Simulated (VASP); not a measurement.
# A VASP study of Zn2P (revPBE + D3): structure first, properties next, part 3 of 6

Aim: relax Zn2P, then compute properties on the relaxed cell. The cell is invented: other elements were put on sites of a known structure type. It may not be a known or stable phase.

VASP 6.6.1, plane waves and PAW; the level of theory is named at each step.

Still holding for the runs below: This run has no spin polarisation. Its electron count is odd, so without a moment it is a metal by construction.

So far. Step 3 (Relaxing cell and atoms (revPBE + D3)): It ends with forces that vanish by symmetry and a pressure of 0.01 GPa. Step 4 (Density, ELF and potential (revPBE + D3)): In this run the pressure is 0.01 GPa, small enough to go on.

The database entry behind the starting cell is an old determination (1945), so it need not match the best structure at ambient conditions.

### Step 5. Band structure (revPBE + D3)

Level of this step: revPBE with D3; plane waves and PAW (Zn, P); invented cell (VASP).

Levels along the symmetry lines show where the bands peak and cross; KPOINTS_OPT computes them in the converged potential.

Input file INCAR:

```
SYSTEM = Zn2P
PREC = Accurate
ENCUT = 400
EDIFF = 1E-06
NELM = 100
ISMEAR = -1
SIGMA = 0.05
LREAL = .FALSE.
ALGO = Normal
GGA = RE
IVDW = 11
NBANDS = 27
LORBIT = 11
LWAVE = .FALSE.
LCHARG = .FALSE.
```

Input file POSCAR:

```
Zn2P
1.0
    0.0000000000      2.9090437101      2.9090437101
    2.9090437101      0.0000000000      2.9090437101
    2.9090437101      2.9090437101      0.0000000000
Zn P
2 1
Direct
    0.7500000000      0.7500000000      0.7500000000
    0.5000000000      0.5000000000      0.5000000000
    0.0000000000      0.0000000000      0.0000000000
```

Input file KPOINTS:

```
Automatic mesh
0
Gamma
7 7 7
0 0 0
```

Input file KPOINTS_OPT:

```
Line mode
16
Line-mode
Reciprocal
  0.00000000   0.00000000   0.00000000 GAMMA
  0.50000000   0.00000000   0.50000000 X

  0.50000000   0.00000000   0.50000000 X
  0.50000000   0.25000000   0.75000000 W

  0.50000000   0.25000000   0.75000000 W
  0.37500000   0.37500000   0.75000000 K

  0.37500000   0.37500000   0.75000000 K
  0.00000000   0.00000000   0.00000000 GAMMA

  0.00000000   0.00000000   0.00000000 GAMMA
  0.50000000   0.50000000   0.50000000 L

  0.50000000   0.50000000   0.50000000 L
  0.62500000   0.25000000   0.62500000 U

  0.62500000   0.25000000   0.62500000 U
  0.50000000   0.25000000   0.75000000 W

  0.50000000   0.25000000   0.75000000 W
  0.50000000   0.50000000   0.50000000 L

  0.50000000   0.50000000   0.50000000 L
  0.37500000   0.37500000   0.75000000 K

  0.62500000   0.25000000   0.62500000 U
  0.50000000   0.00000000   0.50000000 X
```

The projector-augmented-wave data sets are Zn and P (PBE family, release 64).

Command:

```sh
$ mpirun -np 1 vasp_std
```

Output:

```text
[... set-up lines as in an earlier step ...]
 entering main loop
       N       E                     dE             d eps       ncg     rms          rms(c)
DAV:   1     0.153662958096E+03    0.15366E+03   -0.11039E+04  1094   0.121E+03
DAV:   2     0.505027194371E+01   -0.14861E+03   -0.13884E+03  1104   0.266E+02
DAV:   3    -0.645202931885E+01   -0.11502E+02   -0.11327E+02  1241   0.744E+01
DAV:   4    -0.661235110224E+01   -0.16032E+00   -0.16010E+00  1222   0.863E+00
DAV:   5    -0.661332922820E+01   -0.97813E-03   -0.97803E-03  1240   0.673E-01    0.692E+00
DAV:   6    -0.616043407950E+01    0.45290E+00   -0.11171E+00  1498   0.247E+01    0.523E+00
DAV:   7    -0.614346563691E+01    0.16968E-01   -0.18145E-01  1289   0.662E+00    0.259E+00
DAV:   8    -0.613987715023E+01    0.35885E-02   -0.29694E-02  1280   0.308E+00    0.470E-01
DAV:   9    -0.613943439643E+01    0.44275E-03   -0.41621E-03  1253   0.230E+00    0.106E-01
DAV:  10    -0.613950546061E+01   -0.71064E-04   -0.87999E-04  1543   0.640E-01    0.755E-02
DAV:  11    -0.613957680868E+01   -0.71348E-04   -0.17683E-04  1312   0.231E-01    0.143E-02
DAV:  12    -0.613958061040E+01   -0.38017E-05   -0.63392E-05  1255   0.182E-01    0.867E-03
DAV:  13    -0.613958298982E+01   -0.23794E-05   -0.93082E-06  1174   0.684E-02    0.725E-03
DAV:  14    -0.613958309876E+01   -0.10894E-06   -0.17319E-06  1107   0.377E-02
   1 F= -.77027474E+01 E0= -.76944565E+01  d E =-.165817E-01
 Start KPOINTS_OPT (optional k-point list driver)
k-point batch [1-20\160]
       N       E                     dE             ncg
DAV:   1     0.179115760920E+04   -0.97416E+04     1096
DAV:   2    -0.115251923145E+04   -0.29437E+04     1108
DAV:   3    -0.138669677163E+04   -0.23418E+03     1200
DAV:   4    -0.138994142969E+04   -0.32447E+01     1199
DAV:   5    -0.138995894202E+04   -0.17512E-01     1285
DAV:   6    -0.138995909771E+04   -0.15568E-03     1233
DAV:   7    -0.138995909932E+04   -0.16145E-05     1112
DAV:   8    -0.138995909944E+04   -0.11287E-06      886
[...]
k-point batch [141-160\160]
       N       E                     dE             ncg
DAV:   1     0.156566653497E+04   -0.16407E+05     1112
DAV:   2    -0.128533339398E+04   -0.28510E+04     1083
DAV:   3    -0.151171342878E+04   -0.22638E+03     1321
DAV:   4    -0.151493770200E+04   -0.32243E+01     1221
DAV:   5    -0.151495544937E+04   -0.17747E-01     1366
DAV:   6    -0.151495561441E+04   -0.16504E-03     1255
DAV:   7    -0.151495561624E+04   -0.18344E-05     1177
DAV:   8    -0.151495561637E+04   -0.12341E-06      957
```

Elapsed: 1.8 min, on 1 MPI rank of Intel Xeon Platinum 8488C (Sapphire Rapids), shared host; peak memory 0.18 GiB.

From OUTCAR (step 5):

```text
   k-points           NKPTS =     20   k-points in BZ     NKDIM =     20   number of bands    NBANDS=     27

   NELECT =      29.0000    total number of electrons

 E-fermi :   4.8106

 k-point     1 :       0.0000    0.0000    0.0000
  band No.  band energies     occupation
    ...
     11      -2.6263      2.00000
     12       2.6738      2.00000
     13       3.5181      2.00000
     14       3.5181      2.00000
     15       3.5181      2.00000
     16       7.5904      0.00000
     17       7.5904      0.00000
     18       7.5904      0.00000
     19      10.8353      0.00000
     20      11.1135      0.00000
    ...

 Edisp (eV)   -1.56316

  Total      -0.00524    -0.00524    -0.00524     0.00000    -0.00000    -0.00000
  in kB      -0.17057    -0.17057    -0.17057     0.00000    -0.00000    -0.00000
  external pressure =       -0.17 kB  Pullay stress =        0.00 kB

 POSITION                                       TOTAL-FORCE (eV/Angst)
 -----------------------------------------------------------------------------------
      4.36357      4.36357      4.36357        -0.000000     -0.000000     -0.000000
      2.90904      2.90904      2.90904        -0.000000     -0.000000     -0.000000
      0.00000      0.00000      0.00000         0.000000      0.000000      0.000000
 -----------------------------------------------------------------------------------
    total drift:                               -0.000001     -0.000001     -0.000002

  FREE ENERGIE OF THE ION-ELECTRON SYSTEM (eV)
  ---------------------------------------------------
  free  energy   TOTEN  =        -7.7027473570 eV

  energy  without entropy=       -7.6861656771  energy(sigma->0) =       -7.69445652

[... 8 parts as in an earlier step ...]

[... 8 further parts left out ...]
```

This step gave:

```
bands    : 27
pressure : -0.01706 GPa
```

Electronic bands along the path, in eV, zero at the Fermi level; # counts the bands kept:

```
          point    #11    #12    #13    #14   #15   #16   #17   #18
              Γ  -2.14  -1.29  -1.29  -1.29  2.78  2.78  2.78  6.02
0.47 of the way  -4.29  -2.75  -2.75  -0.74  1.74  3.72  4.29  4.29
              X  -6.46  -4.07  -4.07  -3.00  1.10  6.78  6.78  7.18
0.47 of the way  -6.37  -5.03  -4.39  -1.44  1.84  4.84  6.29  7.05
              W  -6.23  -5.64  -4.79   0.82  2.18  3.31  4.74  7.36
0.47 of the way  -6.33  -5.64  -4.28  -0.13  2.76  3.36  5.32  6.70
              K  -6.40  -5.71  -3.45  -1.22  2.72  4.69  5.27  5.92
0.53 of the way  -5.00  -3.35  -1.39   0.74  1.57  2.31  3.19  5.04
              Γ  -2.14  -1.29  -1.29  -1.29  2.78  2.78  2.78  6.02
0.47 of the way  -4.79  -1.60  -1.60  -0.34  2.54  2.54  2.59  5.77
              L  -6.94  -1.84  -1.84  -0.54  1.64  1.64  2.81  7.90
0.53 of the way  -6.85  -4.18  -2.64  -0.26  2.14  2.98  4.55  6.51
              U  -6.40  -5.71  -3.45  -1.22  2.72  4.69  5.27  5.92
0.47 of the way  -6.34  -5.65  -4.14  -0.33  2.78  3.50  5.43  6.51
              W  -6.23  -5.64  -4.79   0.82  2.18  3.31  4.74  7.36
0.47 of the way  -6.80  -4.42  -3.26   0.67  1.21  3.65  4.77  6.45
              L  -6.94  -1.84  -1.84  -0.54  1.64  1.64  2.81  7.90
0.53 of the way  -6.85  -4.18  -2.64  -0.26  2.14  2.98  4.55  6.51
              K  -6.40  -5.71  -3.45  -1.22  2.72  4.69  5.27  5.92
      jump to U  -6.40  -5.71  -3.45  -1.22  2.72  4.69  5.27  5.92
0.47 of the way  -6.40  -5.06  -3.88  -2.06  1.63  5.91  6.15  6.71
              X  -6.46  -4.07  -4.07  -3.00  1.10  6.78  6.78  7.18
```

Of the projections kept (Zn, P), the largest for each band there; the rest of the weight can lie on other orbitals:

```
point      #11      #12      #13      #14      #15      #16      #17      #18
    Γ  Zn 0.53   P 0.71   P 0.71   P 0.71  Zn 1.00  Zn 1.00  Zn 1.00  Zn 1.00
    X  Zn 0.86   P 0.53   P 0.53  Zn 0.87  Zn 0.87  Zn 0.57  Zn 0.57   P 0.70
    W  Zn 0.83  Zn 0.80  Zn 0.56  Zn 0.53  Zn 0.82  Zn 0.53  Zn 0.83  Zn 0.57
    K  Zn 0.85  Zn 0.72   P 0.51  Zn 0.77  Zn 0.58  Zn 0.65  Zn 0.68   P 0.58
    Γ  Zn 0.53   P 0.71   P 0.71   P 0.71  Zn 1.00  Zn 1.00  Zn 1.00  Zn 1.00
    L  Zn 0.94   P 0.60   P 0.60  Zn 0.72  Zn 0.90  Zn 0.90  Zn 0.66  Zn 0.52
```

There is no gap at this level.

Of the bands kept, 1 crosses the Fermi level on this path.

### Step 6. Density of states (revPBE + D3)

Here the states are counted by energy and projected on the atoms. The mesh is finer than in the run before.

INCAR: that of step 5 with these lines changed.

```diff
@@ -5,3 +5,3 @@
 NELM = 100
-ISMEAR = -1
+ISMEAR = -5
 SIGMA = 0.05
@@ -15 +15,2 @@
 LCHARG = .FALSE.
+NEDOS = 2001
```

POSCAR is that of step 5.

Input file KPOINTS:

```
Automatic mesh
0
Gamma
10 10 10
0 0 0
```

Command:

```sh
$ mpirun -np 1 vasp_std
```

Output:

```text
[... set-up lines as in an earlier step ...]
 entering main loop
       N       E                     dE             d eps       ncg     rms          rms(c)
DAV:   1     0.155422762865E+03    0.15542E+03   -0.11194E+04  2554   0.122E+03
DAV:   2     0.499798407452E+01   -0.15042E+03   -0.14127E+03  2579   0.266E+02
DAV:   3    -0.645704525156E+01   -0.11455E+02   -0.11289E+02  2917   0.741E+01
DAV:   4    -0.662137186293E+01   -0.16433E+00   -0.16405E+00  2871   0.879E+00
DAV:   5    -0.662239518839E+01   -0.10233E-02   -0.10225E-02  2909   0.685E-01    0.691E+00
DAV:   6    -0.617110004137E+01    0.45130E+00   -0.10976E+00  3538   0.248E+01    0.523E+00
DAV:   7    -0.615483075747E+01    0.16269E-01   -0.18375E-01  3043   0.650E+00    0.259E+00
DAV:   8    -0.615139655157E+01    0.34342E-02   -0.27789E-02  2993   0.300E+00    0.473E-01
DAV:   9    -0.615089908843E+01    0.49746E-03   -0.40429E-03  2937   0.221E+00    0.108E-01
DAV:  10    -0.615096165032E+01   -0.62562E-04   -0.83632E-04  3567   0.631E-01    0.758E-02
DAV:  11    -0.615102003583E+01   -0.58386E-04   -0.18347E-04  3034   0.223E-01    0.142E-02
DAV:  12    -0.615102670789E+01   -0.66721E-05   -0.60864E-05  2996   0.183E-01    0.845E-03
DAV:  13    -0.615102779883E+01   -0.10909E-05   -0.93753E-06  2763   0.695E-02    0.738E-03
DAV:  14    -0.615102591581E+01    0.18830E-05   -0.18218E-06  2616   0.377E-02    0.187E-03
DAV:  15    -0.615102569942E+01    0.21639E-06   -0.63879E-07  1776   0.799E-03
   1 F= -.77141900E+01 E0= -.77141900E+01  d E =0.000000E+00
 -----------------------------------------------------------------------------
|                                                                             |
|           W    W    AA    RRRRR   N    N  II  N    N   GGGG   !!!           |
|           W    W   A  A   R    R  NN   N  II  NN   N  G    G  !!!           |
|           W    W  A    A  R    R  N N  N  II  N N  N  G       !!!           |
|           W WW W  AAAAAA  RRRRR   N  N N  II  N  N N  G  GGG   !            |
|           WW  WW  A    A  R   R   N   NN  II  N   NN  G    G                |
|           W    W  A    A  R    R  N    N  II  N    N   GGGG   !!!           |
|                                                                             |
|     Tetrahedron method does not include variations of the Fermi             |
|     occupations, so forces and stress will be inaccurate. We suggest        |
|     using a different smearing scheme ISMEAR = 1 or 2 for metals in         |
|     relaxations.                                                            |
|                                                                             |
 -----------------------------------------------------------------------------
```

It took 53 s on 1 MPI rank; peak memory 0.18 GiB.

From OUTCAR (step 6):

```text
   k-points           NKPTS =     47   k-points in BZ     NKDIM =     47   number of bands    NBANDS=     27

   NELECT =      29.0000    total number of electrons

 E-fermi :   4.8114

 k-point     1 :       0.0000    0.0000    0.0000
  band No.  band energies     occupation
    ...
     11      -2.6162      2.00000
     12       2.6792      2.00000
     13       3.5200      2.00000
     14       3.5200      2.00000
     15       3.5200      2.00000
     16       7.5908      0.00000
     17       7.5908      0.00000
     18       7.5908      0.00000
     19      10.8377      0.00000
     20      11.1194      0.00000
    ...

 Edisp (eV)   -1.56316

  Total      -0.06176    -0.06176    -0.06176    -0.00000    -0.00000    -0.00000
  in kB      -2.00965    -2.00965    -2.00965    -0.00000    -0.00000    -0.00000
  external pressure =       -2.01 kB  Pullay stress =        0.00 kB

 POSITION                                       TOTAL-FORCE (eV/Angst)
 -----------------------------------------------------------------------------------
      4.36357      4.36357      4.36357        -0.000000     -0.000000     -0.000000
      2.90904      2.90904      2.90904         0.000000      0.000000      0.000000
      0.00000      0.00000      0.00000         0.000000      0.000000     -0.000000
 -----------------------------------------------------------------------------------
    total drift:                               -0.000001     -0.000001     -0.000002

  FREE ENERGIE OF THE ION-ELECTRON SYSTEM (eV)
  ---------------------------------------------------
  free  energy   TOTEN  =        -7.7141899577 eV

  energy  without entropy=       -7.7141899577  energy(sigma->0) =       -7.71418996

[... 6 parts as in an earlier step ...]

[... 10 further parts left out ...]
```

With tetrahedra the forces and stress of a metal are not exact derivatives of the energy.

Numbers from this step:

```yaml
scf_cycles: 15
irreducible_k_points: 47
free_energy_toten: -7.714 eV
pressure: -0.2010 GPa
dos_at_the_fermi_level: 1.384 states/eV/cell
```

The density of states has structure finer than the step of the table below, so its rows give means over 0.5 eV, whole bins alone (the curve runs from -12.0 to 7.73 eV). Peaks (eV: height): total -8.40: 25.6, -8.24: 32.0, -8.04: 24.2, -7.73: 25.8, -7.40: 57.7; Zn d -8.40: 23.0, -8.24: 29.6, -8.04: 21.1, -7.73: 24.3, -7.40: 56.4.

States under -12.0 eV and over 7.7 eV are left out. Table of density of states by energy, zero at the Fermi level; means over each step; values in states/eV/cell:

```
energy (eV)   total     Zn d
      -11.5    2.44    0.214
      -11.0   0.266   0.0345
      -10.5       0        0
      -10.0       0        0
       -9.5       0        0
       -9.0  0.0455   0.0354
       -8.5    13.4     11.6
       -8.0    11.3     10.2
       -7.5    16.1     15.4
       -7.0   0.217    0.118
       -6.5    1.73    0.659
       -6.0   0.888    0.296
       -5.5   0.884    0.172
       -5.0   0.986    0.137
       -4.5   0.963    0.104
       -4.0    1.34    0.112
       -3.5    1.27    0.106
       -3.0    1.18    0.104
       -2.5    1.17    0.110
       -2.0    1.13    0.112
       -1.5   0.658   0.0644
       -1.0   0.374   0.0309
       -0.5   0.629   0.0471
        0.0    1.44   0.0929
        0.5    1.13   0.0781
        1.0   0.149  0.00816
        1.5    1.62   0.0992
        2.0    1.78    0.113
        2.5    1.24   0.0783
        3.0    1.66   0.0956
        3.5    1.84   0.0975
        4.0    1.07   0.0575
        4.5    1.09   0.0664
        5.0    1.27   0.0942
        5.5    1.05   0.0756
        6.0    1.53    0.107
        6.5    1.86    0.132
        7.0   0.903   0.0662
```

The finer mesh and the other smearing move the Fermi level by +0.00 eV from the 7×7×7 run, a small shift, which tests the Fermi level alone.

### Step 7. Volume scan with revPBE + D3

An equation of state needs energies on both sides of the minimum, all on one mesh and cutoff.

Input file INCAR:

```
SYSTEM = Zn2P
PREC = Accurate
ENCUT = 400
EDIFF = 1E-06
NELM = 100
ISMEAR = -1
SIGMA = 0.05
LREAL = .FALSE.
ALGO = Normal
GGA = RE
IVDW = 11
NBANDS = 20
LORBIT = 11
LWAVE = .FALSE.
LCHARG = .FALSE.
ISIF = 2
```

Input file POSCAR:

```
Zn2P
1.0
    0.0000000000      2.8496588081      2.8496588081
    2.8496588081      0.0000000000      2.8496588081
    2.8496588081      2.8496588081      0.0000000000
Zn P
2 1
Direct
    0.7500000000      0.7500000000      0.7500000000
    0.5000000000      0.5000000000      0.5000000000
    0.0000000000      0.0000000000      0.0000000000
```

Input file KPOINTS:

```
Automatic mesh
0
Gamma
7 7 7
0 0 0
```

Command:

```sh
$ mpirun -np 1 vasp_std
```

Output:

```text
[... set-up lines as in an earlier step ...]
 entering main loop
       N       E                     dE             d eps       ncg     rms          rms(c)
DAV:   1     0.130211653198E+03    0.13021E+03   -0.12007E+04   800   0.164E+03
DAV:   2     0.421060537767E+00   -0.12979E+03   -0.12609E+03   808   0.299E+02
DAV:   3    -0.635618436287E+01   -0.67772E+01   -0.67133E+01   916   0.751E+01
DAV:   4    -0.645343301739E+01   -0.97249E-01   -0.97179E-01   880   0.853E+00
DAV:   5    -0.645464998005E+01   -0.12170E-02   -0.12169E-02   916   0.925E-01    0.790E+00
DAV:   6    -0.597393994420E+01    0.48071E+00   -0.18018E+00  1052   0.356E+01    0.585E+00
DAV:   7    -0.596073980733E+01    0.13200E-01   -0.31206E-01   904   0.102E+01    0.285E+00
DAV:   8    -0.595774759062E+01    0.29922E-02   -0.47251E-02   908   0.589E+00    0.616E-01
DAV:   9    -0.595675440892E+01    0.99318E-03   -0.84382E-03   932   0.402E+00    0.108E-01
DAV:  10    -0.595684925270E+01   -0.94844E-04   -0.19481E-03  1024   0.960E-01    0.801E-02
DAV:  11    -0.595691764997E+01   -0.68397E-04   -0.40188E-04  1096   0.683E-01    0.260E-02
DAV:  12    -0.595690634918E+01    0.11301E-04   -0.15254E-04  1068   0.382E-01    0.112E-02
DAV:  13    -0.595691012212E+01   -0.37729E-05   -0.26292E-05   888   0.526E-02    0.975E-03
DAV:  14    -0.595691019517E+01   -0.73050E-07   -0.27563E-06   860   0.774E-02
   1 F= -.76502011E+01 E0= -.76424083E+01  d E =-.155857E-01
```

The job ended after 21 s (1 MPI rank; peak memory 0.16 GiB).

OUTCAR, selected parts (step 7):

```text
   ENCUT  =  400.0 eV  29.40 Ry    5.42 a.u.   6.57  6.57  6.57*2*pi/ulx,y,z

   NELECT =      29.0000    total number of electrons

 E-fermi :   5.4405

 k-point     1 :       0.0000    0.0000    0.0000
  band No.  band energies     occupation
    ...
     11      -2.1643      2.00000
     12       3.5613      2.00000
     13       4.0703      2.00000
     14       4.0703      2.00000
     15       4.0703      2.00000
     16       8.1565      0.00000
     17       8.1565      0.00000
     18       8.1565      0.00000
     19      11.8214      0.00000
     20      11.8409      0.00000

 Edisp (eV)   -1.69329

  Total       1.55664     1.55664     1.55664     0.00000     0.00000    -0.00000
  in kB      53.88787    53.88787    53.88787     0.00000     0.00000    -0.00000
  external pressure =       53.89 kB  Pullay stress =        0.00 kB

 POSITION                                       TOTAL-FORCE (eV/Angst)
 -----------------------------------------------------------------------------------
      4.27449      4.27449      4.27449         0.000000      0.000000      0.000000
      2.84966      2.84966      2.84966        -0.000000     -0.000000     -0.000000
      0.00000      0.00000      0.00000         0.000000      0.000000      0.000000
 -----------------------------------------------------------------------------------
    total drift:                               -0.000000     -0.000000     -0.000000

  FREE ENERGIE OF THE ION-ELECTRON SYSTEM (eV)
  ---------------------------------------------------
  free  energy   TOTEN  =        -7.6502011482 eV

  energy  without entropy=       -7.6346154863  energy(sigma->0) =       -7.64240832

[... 4 parts as in an earlier step ...]

[... 12 further parts left out ...]
```

The scan keeps the cell's shape and the fractional positions fixed.

This step gave:

| Quantity | Value |
| --- | --- |
| SCF cycles | 14 |
| bands | 20 |
| irreducible k-points | 20 |
| free energy (TOTEN) | -7.650 eV |
| energy at zero smearing | -7.642 eV |
| Fermi energy | 5.441 eV |
| pressure | 5.389 GPa |

The pressure here is 5.39 GPa.

[end of part 3 of 6]

[Lines on the potential files, build, host, timing and source positions are cut from VASP's logs without a mark.]

[Logs are printed without paths, hosts, clocks, repeated set-up lines and the standing remarks that a program may print on its own settings, such as how far it seeks lower states.]

[Hosts, paths, dates, database ids (printed as entryN), source tags and the programs' standing remarks are cut or masked in the printed files.]

[A measured line is paired with the nearest computed mode of its activity, which favours agreement.]

[In band tables of VASP the shares of atoms and orbitals are scaled to a sum of 1 inside the atoms' spheres.]
